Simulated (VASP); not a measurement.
Given:

```
ZrC
1.0
    0.00000     2.35643     2.35643
    2.35643     0.00000     2.35643
    2.35643     2.35643     0.00000
Zr C
1 1
Cartesian
 -0.04341   0.04133   0.02704
  2.39984   2.31511   2.32939
```

Level of theory: PBE GGA, VASP's PBE PAW potentials (set 64) (plane waves; VASP). Numerical set-up: 400 eV cut-off, 10×10×10 Γ-centred mesh, Gaussian smearing of 0.050 eV, potentials Zr_sv C.

At this cut-off the stress carries a Pulay error, which pulls relaxed volumes low.

**Question.** Give the force on each atom (eV/Å).

**Answer.** 
```csv
atom,Fx,Fy,Fz
Zr1,0.536,-0.508,-0.331
C2,-0.536,0.508,0.331
```

**Question.** Give the stress tensor in GPa (positive for a compressed cell).

**Answer.** 
```
 0.51   0.72   0.50
 0.72   0.32  -0.47
 0.50  -0.47  -0.68
```
The pressure is its mean diagonal, 0.05 GPa.

The structure comes from a computed database's ZrC entry; how it stands against other phases isn't given here. The cell was not relaxed at this level, atoms are displaced from their ideal sites.
